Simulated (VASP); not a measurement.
Input:

```
ZrO2
1.0
    0.00000     2.51619     2.51619
    2.51619     0.00000     2.51619
    2.51619     2.51619     0.00000
Zr O
1 2
Direct
  0.00000   0.00000   0.00000
  0.25000   0.25000   0.25000
  0.75000   0.75000   0.75000
```

All values below come from LDA (Ceperley-Alder, Perdew-Zunger), VASP's LDA PAW potentials (set 64) (plane waves; VASP). Settings: 600 eV cut-off, 10×10×10 Γ-centred mesh, Gaussian smearing of 0.050 eV, potentials Zr_sv O.

Each row applies one change to this cell, which was relaxed at other settings and keeps the small stress of the first row; at a fixed cut-off the stress holds a Pulay part, so it need not integrate to ΔE exactly. Stress is in GPa, positive when the cell is compressed; gaps are those on the k-mesh, and 0.00 means metallic.

```csv
change,ΔE (meV/atom),σxx,σyy,σzz,"largest shear component, with its sign (GPa)",largest force (eV/Å),gap (eV)
none,0.0,-0.42,-0.42,-0.42,0.00,0.000,3.32
isotropic strain of +0.5 %,1.8,-4.32,-4.32,-4.32,0.00,0.000,3.28
isotropic strain of -0.5 %,2.2,3.76,3.76,3.76,0.00,0.000,3.36
isotropic strain of +1.0 %,7.6,-7.96,-7.96,-7.96,0.00,0.000,3.24
isotropic strain of -1.0 %,8.5,8.23,8.23,8.23,0.00,0.000,3.40
isotropic strain of +1.5 %,16.9,-11.36,-11.36,-11.36,0.00,0.000,3.20
isotropic strain of -1.5 %,19.4,13.02,13.02,13.02,0.00,0.000,3.44
isotropic strain of +2.0 %,29.7,-14.53,-14.53,-14.53,0.00,0.000,3.16
isotropic strain of -2.0 %,34.8,18.12,18.12,18.12,0.00,0.000,3.47
isotropic strain of +2.5 %,45.9,-17.47,-17.47,-17.47,0.00,0.000,3.12
isotropic strain of -2.5 %,55.2,23.57,23.57,23.57,0.00,0.000,3.51
isotropic strain of +3.0 %,65.2,-20.20,-20.20,-20.20,0.00,0.000,3.08
isotropic strain of -3.0 %,80.6,29.39,29.39,29.39,0.00,0.000,3.55
```

Failed runs are left out, and for metals the shear rows, which the mesh's noise covers.

The compound is ZrO2 in the fluorite structure, the high-temperature cubic form, which is unstable at 0 K; the monoclinic form is the stable one.
